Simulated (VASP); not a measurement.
# A VASP study of C (Diamond) (PBE + D3(BJ)): structure first, properties next, part 3 of 5

What structure and properties does PBE + D3(BJ) give C (Diamond), and how near are they to the measured ones? The start is a cell from a database of measured crystal structures.

VASP 6.6.1, plane waves and PAW; the level of theory is named at each step.

So far, gap on the k-mesh (eV): step 2 (relaxing cell and atoms (PBE + D3(BJ))) 4.16; step 3 (single point with fields (PBE + D3(BJ))) 4.16; step 5 (total and projected DOS (PBE + D3(BJ))) 4.14. The relaxed cell has a = 3.559 Å (conventional setting).

### 6. Zone-centre phonons (PBE + D3(BJ))

Level of this step: PBE with D3(BJ); plane waves and PAW (C) (VASP).

Zone-centre modes test whether the atoms sit at a minimum within this cell. IBRION = 6 takes the force constants from differences of forces between displaced cells, so the forces must be tight.

INCAR

```
SYSTEM = C
PREC = Accurate
ENCUT = 520
EDIFF = 1E-08
NELM = 100
ISMEAR = 0
SIGMA = 0.05
LREAL = .FALSE.
ALGO = Normal
GGA = PE
IVDW = 12
NBANDS = 10
LORBIT = 11
LWAVE = .FALSE.
LCHARG = .FALSE.
KPAR = 2
IBRION = 6
NFREE = 2
POTIM = 0.015
ISIF = 2
NSW = 1
```

POSCAR

```
C
1.0
    0.0000000000      1.7793663622      1.7793663622
    1.7793663622      0.0000000000      1.7793663622
    1.7793663622      1.7793663622      0.0000000000
C
2
Direct
    0.0000000000      0.0000000000      0.0000000000
    0.2500000000      0.2500000000      0.2500000000
```

KPOINTS

```
Automatic mesh
0
Gamma
13 13 13
0 0 0
```

PAW data sets: C (PBE family, release 64).

On the command line:

```sh
mpirun -np 2 vasp_std
```

What it wrote:

```text
[... set-up lines as in an earlier step ...]
 entering main loop
       N       E                     dE             d eps       ncg     rms          rms(c)
DAV:   1    -0.834012932843E+00   -0.83401E+00   -0.48690E+03  1736   0.792E+02
DAV:   2    -0.184859692289E+02   -0.17652E+02   -0.16972E+02  2264   0.122E+02
[... 2 cycles as in an earlier step ...]
DAV:   5    -0.188352605342E+02   -0.83167E-06   -0.83169E-06  1890   0.245E-02    0.561E+00
DAV:   6    -0.183460428285E+02    0.48922E+00   -0.27285E-01  1752   0.392E+00    0.335E+00
[... 4 cycles as in an earlier step ...]
DAV:  11    -0.181832379310E+02   -0.47478E-07   -0.20439E-07  2154   0.445E-03    0.677E-04
DAV:  12    -0.181832378909E+02    0.40054E-07   -0.19717E-08  1806   0.151E-03    0.193E-04
DAV:  13    -0.181832378870E+02    0.39335E-08   -0.48168E-10   942   0.199E-04
   1 F= -.18568417E+02 E0= -.18568417E+02  d E =-.102561E-13
 Found     1 degrees of freedom:
 Finite differences POTIM= 0.01500 DOF=   1
 bond charge predicted
       N       E                     dE             d eps       ncg     rms          rms(c)
DAV:   1    -0.181790231444E+02    0.42147E-02   -0.51368E-01  6860   0.574E+00    0.127E-01
DAV:   2    -0.181790893342E+02   -0.66190E-04   -0.27738E-03  7896   0.505E-01    0.746E-02
DAV:   3    -0.181789872977E+02    0.10204E-03   -0.26413E-04  7644   0.127E-01    0.832E-03
DAV:   4    -0.181789865954E+02    0.70228E-06   -0.10759E-05  7722   0.314E-02    0.499E-03
DAV:   5    -0.181789857769E+02    0.81853E-06   -0.21557E-06  7320   0.108E-02    0.371E-04
DAV:   6    -0.181789857860E+02   -0.90921E-08   -0.10744E-07  7688   0.286E-03    0.223E-04
DAV:   7    -0.181789857858E+02    0.11642E-09   -0.19694E-09  3750   0.371E-04
   2 F= -.18564165E+02 E0= -.18564165E+02  d E =-.969936E-26
 Finite differences progress:
  Degree of freedom:   1/  1
  Displacement:        1/  2
  Total:               1/  2
 bond charge predicted
       N       E                     dE             d eps       ncg     rms          rms(c)
DAV:   1    -0.181796215791E+02   -0.63579E-03   -0.12354E+00  6900   0.834E+00    0.251E-01
DAV:   2    -0.181793960145E+02    0.22556E-03   -0.64915E-03  7688   0.737E-01    0.148E-01
DAV:   3    -0.181789921424E+02    0.40387E-03   -0.10831E-03  7534   0.255E-01    0.163E-02
DAV:   4    -0.181789885276E+02    0.36147E-05   -0.43278E-05  7680   0.620E-02    0.962E-03
DAV:   5    -0.181789857637E+02    0.27640E-05   -0.76699E-06  7456   0.203E-02    0.818E-04
DAV:   6    -0.181789857988E+02   -0.35167E-07   -0.37370E-07  7764   0.535E-03    0.413E-04
DAV:   7    -0.181789857962E+02    0.25834E-08   -0.72108E-09  4834   0.696E-04
   3 F= -.18564165E+02 E0= -.18564165E+02  d E =-.971385E-26
 Finite differences progress:
  Degree of freedom:   1/  1
  Displacement:        2/  2
  Total:               2/  2
```

It took 43 s on 2 MPI ranks of AMD EPYC 7R43, shared host; peak memory 0.29 GiB; 84 s of CPU time.

Parts of OUTCAR (step 6):

```text
   NELECT =       8.0000    total number of electrons

 Edisp (eV)   -0.38518

 E-fermi :  10.4077

 k-point     1 :       0.0000    0.0000    0.0000
  band No.  band energies     occupation
      1     -11.7408      2.00000
      2       9.5966      2.00000
      3       9.8310      2.00000
      4      10.0590      2.00000
      5      15.2325      0.00000
      6      15.4321      0.00000
      7      15.6427      0.00000
      8      23.3137      0.00000
      9      29.2064      0.00000
    ...

 Edisp (eV)   -0.38518

  Total       0.00509     0.00930     0.00930     0.00000    -0.05449     0.00000
  in kB       0.72362     1.32213     1.32213     0.00000    -7.74841     0.00000
  external pressure =        1.12 kB  Pullay stress =        0.00 kB

 POSITION                                       TOTAL-FORCE (eV/Angst)
 -----------------------------------------------------------------------------------
     -0.01500      0.00000      0.00000         0.566833      0.000000      0.000000
      0.88968      0.88968      0.88968        -0.566833      0.000000      0.000000
 -----------------------------------------------------------------------------------
    total drift:                               -0.000004     -0.000000     -0.000000

  FREE ENERGIE OF THE ION-ELECTRON SYSTEM (eV)
  ---------------------------------------------------
  free  energy   TOTEN  =       -18.5641649800 eV

  energy  without entropy=      -18.5641649800  energy(sigma->0) =      -18.56416498

 Eigenvectors and eigenvalues of the dynamical matrix
 ----------------------------------------------------

   1 f  =   39.215745 THz   246.399794 2PiTHz 1308.096457 cm-1   162.183218 meV
             X         Y         Z           dx          dy          dz
      0.000000  0.000000  0.000000     0.000000   -0.707107    0.000000
      0.889683  0.889683  0.889683     0.000000    0.707107    0.000000

   2 f  =   39.215745 THz   246.399794 2PiTHz 1308.096457 cm-1   162.183218 meV
             X         Y         Z           dx          dy          dz
      0.000000  0.000000  0.000000    -0.707107    0.000000    0.000000
      0.889683  0.889683  0.889683     0.707107    0.000000    0.000000

   3 f  =   39.215745 THz   246.399794 2PiTHz 1308.096457 cm-1   162.183218 meV
             X         Y         Z           dx          dy          dz
      0.000000  0.000000  0.000000     0.000000    0.000000   -0.707107
      0.889683  0.889683  0.889683     0.000000    0.000000    0.707107

   4 f  =    0.000000 THz     0.000000 2PiTHz    0.000000 cm-1     0.000000 meV
             X         Y         Z           dx          dy          dz
      0.000000  0.000000  0.000000     0.707107    0.000000    0.000000
      0.889683  0.889683  0.889683     0.707107    0.000000    0.000000

   5 f  =    0.000000 THz     0.000000 2PiTHz    0.000000 cm-1     0.000000 meV
             X         Y         Z           dx          dy          dz
      0.000000  0.000000  0.000000     0.000000    0.707107    0.000000
      0.889683  0.889683  0.889683     0.000000    0.707107    0.000000

   6 f  =    0.000000 THz     0.000000 2PiTHz    0.000000 cm-1     0.000000 meV
             X         Y         Z           dx          dy          dz
      0.000000  0.000000  0.000000     0.000000    0.000000    0.707107
      0.889683  0.889683  0.889683     0.000000    0.000000    0.707107

 ELASTIC MODULI CONTR FROM IONIC RELAXATION (kBar)
 Direction    XX          YY          ZZ          XY          YZ          ZX
 --------------------------------------------------------------------------------
 XX          -0.0000     -0.0000      0.0000     -0.0000     -0.0000     -0.0000
 YY          -0.0000     -0.0000      0.0000     -0.0000     -0.0000     -0.0000
 ZZ           0.0000      0.0000     -0.0000     -0.0000     -0.0000      0.0000
 XY          -0.0000     -0.0000     -0.0000    -49.6852      0.0000     -0.0000
 YZ          -0.0000     -0.0000     -0.0000      0.0000    -49.6852      0.0000
 ZX          -0.0000     -0.0000      0.0000      0.0000      0.0000    -49.6852
 --------------------------------------------------------------------------------

[... 9 parts as in an earlier step ...]

[... 8 further parts left out ...]
```

CONTCAR:

```
C
   1.00000000000000
     0.0000000000000000    1.7793663622000000    1.7793663622000000
     1.7793663622000000    0.0000000000000000    1.7793663622000000
     1.7793663622000000    1.7793663622000000    0.0000000000000000
  C
     2
Direct
     0.0042149835802937   -0.0042149835802937   -0.0042149835802937
     0.2500000000000000    0.2500000000000000    0.2500000000000000
```

The last energy, forces, stress and levels in OUTCAR belong to the last displaced cell, not to the cell of POSCAR.

This step gave:

* bands: 10
* irreducible k-points: 84
* pressure of the cell: 0.03267 GPa
* largest force of the cell: 0 eV/Å

Transverse limit, no LO-TO splitting. Modes at Γ:

| mode | frequency (cm⁻¹) | symmetry |
| --- | --- | --- |
| 1 | 0.0 | acoustic |
| 2 | 0.0 | acoustic |
| 3 | 0.0 | acoustic |
| 4 | 1308.1 | T2g |
| 5 | 1308.1 | T2g |
| 6 | 1308.1 | T2g |

Displacements in mode 4 (1308.1 cm⁻¹), the largest set to 1:
```
C1   0.00  0.00 -1.00
C2   0.00  0.00  1.00
```

The three acoustic modes come out at zero, and all others are real. By the characters of their eigenvectors the optical modes sort into (cm⁻¹) Raman active: T2g 1308. With a centre of inversion no mode is active in both.

### 7. Elastic constants (PBE + D3(BJ))

IBRION = 6 with ISIF = 3 strains the cell both ways at fixed fractional positions, and adds the ions' share afterwards from the force constants. Stress converges slowly with the basis, so the cutoff is raised.

Edit INCAR of step 6 so:

```diff
@@ -2,4 +2,4 @@
 PREC = Accurate
-ENCUT = 520
-EDIFF = 1E-08
+ENCUT = 560
+EDIFF = 1E-07
 NELM = 100
@@ -19,3 +19,3 @@
 POTIM = 0.015
-ISIF = 2
+ISIF = 3
 NSW = 1
```

POSCAR is that of step 6.

KPOINTS is that of step 6.

On the command line:

```sh
mpirun -np 2 vasp_std
```

What it wrote:

```text
[... set-up lines as in an earlier step ...]
 entering main loop
       N       E                     dE             d eps       ncg     rms          rms(c)
DAV:   1     0.393165155785E+00    0.39317E+00   -0.51283E+03  1736   0.837E+02
DAV:   2    -0.184831986456E+02   -0.18876E+02   -0.18287E+02  2300   0.126E+02
DAV:   3    -0.188356906697E+02   -0.35249E+00   -0.35163E+00  2002   0.141E+01
DAV:   4    -0.188363679877E+02   -0.67732E-03   -0.67729E-03  1846   0.719E-01
DAV:   5    -0.188363686983E+02   -0.71060E-06   -0.71060E-06  1924   0.235E-02    0.559E+00
DAV:   6    -0.183476021493E+02    0.48877E+00   -0.27256E-01  1758   0.392E+00    0.334E+00
DAV:   7    -0.181831523465E+02    0.16445E+00   -0.32847E-01  1844   0.436E+00    0.765E-01
DAV:   8    -0.181849108276E+02   -0.17585E-02   -0.78980E-03  1760   0.719E-01    0.435E-02
DAV:   9    -0.181849445962E+02   -0.33769E-04   -0.65340E-05  2068   0.692E-02    0.237E-02
DAV:  10    -0.181849645015E+02   -0.19905E-04   -0.15605E-05  1734   0.381E-02    0.504E-03
DAV:  11    -0.181849645468E+02   -0.45313E-07   -0.20442E-07  2154   0.446E-03
   1 F= -.18570144E+02 E0= -.18570144E+02  d E =-.891446E-14
 Found     1 degrees of freedom:
 Adding 6 more for cell shape distortion
 Finite differences POTIM= 0.01500 DOF=   7
 bond charge predicted
       N       E                     dE             d eps       ncg     rms          rms(c)
DAV:   1    -0.181827498107E+02    0.22147E-02   -0.19625E-01  4134   0.374E+00    0.236E-01
DAV:   2    -0.181822780833E+02    0.47173E-03   -0.23708E-03  4332   0.434E-01    0.147E-01
DAV:   3    -0.181819912602E+02    0.28682E-03   -0.55379E-04  4196   0.174E-01    0.247E-02
DAV:   4    -0.181819897930E+02    0.14672E-05   -0.95273E-06  4328   0.275E-02    0.149E-02
DAV:   5    -0.181819886951E+02    0.10979E-05   -0.88591E-07  4424   0.963E-03    0.502E-04
DAV:   6    -0.181819887409E+02   -0.45857E-07   -0.80118E-09  2202   0.882E-04
   2 F= -.18561497E+02 E0= -.18561497E+02  d E =-.223364E-25
[... from here on, the cycles between the ionic steps are left out ...]
   3 F= -.18561977E+02 E0= -.18561977E+02  d E =-.592917E-12
   4 F= -.18561497E+02 E0= -.18561497E+02  d E =-.223452E-25
   5 F= -.18561977E+02 E0= -.18561977E+02  d E =-.592672E-12
   6 F= -.18561497E+02 E0= -.18561497E+02  d E =-.222204E-25
   7 F= -.18561977E+02 E0= -.18561977E+02  d E =-.593065E-12
   8 F= -.18565563E+02 E0= -.18565563E+02  d E =-.101980E-13
   9 F= -.18565563E+02 E0= -.18565563E+02  d E =-.104118E-13
  10 F= -.18565563E+02 E0= -.18565563E+02  d E =-.623623E-14
  11 F= -.18565563E+02 E0= -.18565563E+02  d E =-.630087E-14
  12 F= -.18565563E+02 E0= -.18565563E+02  d E =-.909033E-14
  13 F= -.18565563E+02 E0= -.18565563E+02  d E =-.952641E-14
  14 F= -.18565890E+02 E0= -.18565890E+02  d E =-.895153E-26
 Finite differences progress:
  Degree of freedom:   7/  7
  Displacement:        1/  2
  Total:              13/ 14
 bond charge predicted
       N       E                     dE             d eps       ncg     rms          rms(c)
DAV:   1    -0.181813454076E+02   -0.63476E-03   -0.12360E+00  6906   0.835E+00    0.251E-01
DAV:   2    -0.181811210682E+02    0.22434E-03   -0.65144E-03  7682   0.744E-01    0.148E-01
DAV:   3    -0.181807169954E+02    0.40407E-03   -0.10813E-03  7534   0.255E-01    0.163E-02
DAV:   4    -0.181807134015E+02    0.35939E-05   -0.43361E-05  7686   0.626E-02    0.963E-03
DAV:   5    -0.181807106377E+02    0.27638E-05   -0.76625E-06  7440   0.204E-02    0.819E-04
DAV:   6    -0.181807106728E+02   -0.35036E-07   -0.37556E-07  7406   0.539E-03
  15 F= -.18565890E+02 E0= -.18565890E+02  d E =-.891317E-26
 Finite differences progress:
  Degree of freedom:   7/  7
  Displacement:        2/  2
  Total:              14/ 14
```

Elapsed: 3 min, on 2 MPI ranks; peak memory 0.41 GiB; 6 min of CPU time.

Parts of OUTCAR (step 7):

```text
   ENCUT  =  560.0 eV  41.16 Ry    6.42 a.u.   4.86  4.86  4.86*2*pi/ulx,y,z

   NELECT =       8.0000    total number of electrons

 Edisp (eV)   -0.38518

 E-fermi :  10.4071

 k-point     1 :       0.0000    0.0000    0.0000
  band No.  band energies     occupation
      1     -11.7411      2.00000
      2       9.5957      2.00000
      3       9.8301      2.00000
      4      10.0581      2.00000
      5      15.2319      0.00000
      6      15.4315      0.00000
      7      15.6421      0.00000
      8      23.3126      0.00000
      9      29.2062      0.00000
    ...

 Edisp (eV)   -0.38518

  Total      -0.01996    -0.01576    -0.01576     0.00000    -0.05414     0.00000
  in kB      -2.83826    -2.24112    -2.24112     0.00000    -7.69850     0.00000
  external pressure =       -2.44 kB  Pullay stress =        0.00 kB

 POSITION                                       TOTAL-FORCE (eV/Angst)
 -----------------------------------------------------------------------------------
     -0.01500      0.00000      0.00000         0.567130      0.000000      0.000000
      0.88968      0.88968      0.88968        -0.567130      0.000000      0.000000
 -----------------------------------------------------------------------------------
    total drift:                                0.000429     -0.000000     -0.000000

  FREE ENERGIE OF THE ION-ELECTRON SYSTEM (eV)
  ---------------------------------------------------
  free  energy   TOTEN  =       -18.5658898565 eV

  energy  without entropy=      -18.5658898565  energy(sigma->0) =      -18.56588986

  SYMMETRIZED ELASTIC MODULI (kBar)
 Direction    XX          YY          ZZ          XY          YZ          ZX
 --------------------------------------------------------------------------------
 XX       10626.4289   1276.0726   1276.0726      0.0000      0.0000     -0.0000
 YY        1276.0726  10626.4289   1276.0726      0.0000     -0.0000      0.0000
 ZZ        1276.0726   1276.0726  10626.4289     -0.0000      0.0000      0.0000
 XY           0.0000      0.0000     -0.0000   5792.7133      0.0000      0.0000
 YZ           0.0000     -0.0000      0.0000      0.0000   5792.7133      0.0000
 ZX          -0.0000      0.0000      0.0000      0.0000      0.0000   5792.7133
 --------------------------------------------------------------------------------

   1 f  =   39.225021 THz   246.458073 2PiTHz 1308.405849 cm-1   162.221577 meV
             X         Y         Z           dx          dy          dz
      0.000000  0.000000  0.000000     0.000000   -0.707107    0.000000
      0.889683  0.889683  0.889683     0.000000    0.707107    0.000000

   2 f  =   39.225021 THz   246.458073 2PiTHz 1308.405849 cm-1   162.221577 meV
             X         Y         Z           dx          dy          dz
      0.000000  0.000000  0.000000    -0.707107    0.000000    0.000000
      0.889683  0.889683  0.889683     0.707107    0.000000    0.000000

   3 f  =   39.225021 THz   246.458073 2PiTHz 1308.405849 cm-1   162.221577 meV
             X         Y         Z           dx          dy          dz
      0.000000  0.000000  0.000000     0.000000    0.000000   -0.707107
      0.889683  0.889683  0.889683     0.000000    0.000000    0.707107

 ELASTIC MODULI CONTR FROM IONIC RELAXATION (kBar)
 Direction    XX          YY          ZZ          XY          YZ          ZX
 --------------------------------------------------------------------------------
 XX          -0.0000      0.0000      0.0000      0.0000      0.0000      0.0000
 YY           0.0000     -0.0000      0.0000      0.0000      0.0000      0.0000
 ZZ           0.0000      0.0000     -0.0000      0.0000      0.0000      0.0000
 XY           0.0000      0.0000      0.0000    -48.8889      0.0000      0.0000
 YZ           0.0000      0.0000      0.0000      0.0000    -48.8889      0.0000
 ZX           0.0000      0.0000      0.0000      0.0000      0.0000    -48.8889
 --------------------------------------------------------------------------------

 TOTAL ELASTIC MODULI (kBar)
 Direction    XX          YY          ZZ          XY          YZ          ZX
 --------------------------------------------------------------------------------
 XX       10626.4289   1276.0726   1276.0726      0.0000      0.0000     -0.0000
 YY        1276.0726  10626.4289   1276.0726      0.0000     -0.0000      0.0000
 ZZ        1276.0726   1276.0726  10626.4289     -0.0000      0.0000      0.0000
 XY           0.0000      0.0000     -0.0000   5743.8244      0.0000      0.0000
 YZ           0.0000     -0.0000      0.0000      0.0000   5743.8244      0.0000
 ZX          -0.0000      0.0000      0.0000      0.0000      0.0000   5743.8244
 --------------------------------------------------------------------------------

[... 11 parts as in an earlier step ...]

[... 9 further parts left out ...]
```

CONTCAR:

```
C
   1.00000000000000
     0.0000000000000000    1.7793663622000000    1.7793663622000000
     1.7793663622000000    0.0000000000000000    1.7793663622000000
     1.7793663622000000    1.7793663622000000    0.0000000000000000
  C
     2
Direct
     0.0042149835802937   -0.0042149835802937   -0.0042149835802937
     0.2500000000000000    0.2500000000000000    0.2500000000000000
```

Numbers from this step:

| Quantity | Value |
| --- | --- |
| pressure of the cell | -0.3247 GPa |
| mechanically stable | yes |
| bulk modulus (Voigt) | 439.3 GPa |
| shear modulus (Voigt) | 531.6 GPa |
| bulk modulus (Hill) | 439.3 GPa |
| shear modulus (Hill) | 529.0 GPa |
| Young's modulus | 1132 GPa |
| Poisson's ratio | 0.07038 |

Elastic constants with relaxed ions, Voigt order xx yy zz yz xz xy (GPa):

```
1063  128  128    0    0    0
 128 1063  128    0    0    0
 128  128 1063    0    0    0
   0    0    0  574    0    0
   0    0    0    0  574    0
   0    0    0    0    0  574
```

Elastic constants with clamped ions, Voigt order xx yy zz yz xz xy (GPa):

```
1063  128  128    0    0    0
 128 1063  128    0    0    0
 128  128 1063    0    0    0
   0    0    0  579    0    0
   0    0    0    0  579    0
   0    0    0    0    0  579
```

B/G is 0.83, which by Pugh's rule of thumb (1.75, made for nearly isotropic solids) points to a brittle solid. The Zener ratio 2C44/(C11 - C12) is 1.23, where 1 means isotropic. With the density of 3.54 g/cm³ the Hill moduli give sound speeds of 17.98 km/s (longitudinal) and 12.22 km/s (transverse), and from their mean a Debye temperature of 2230 K.

(Part 3 of 5 ends here.)

[Lines on the potential files, build, host, timing and source positions are cut from VASP's logs without a mark.]

[Logs are printed without paths, hosts, clocks, repeated set-up lines and the standing remarks that a program may print on its own settings, such as how far it seeks lower states.]

[Hosts, paths, dates, database ids (printed as entryN), source tags and the programs' standing remarks are cut or masked in the printed files.]

[A measured line is paired with the nearest computed mode of its activity, which favours agreement.]

[In band tables of VASP the shares of atoms and orbitals are scaled to a sum of 1 inside the atoms' spheres.]
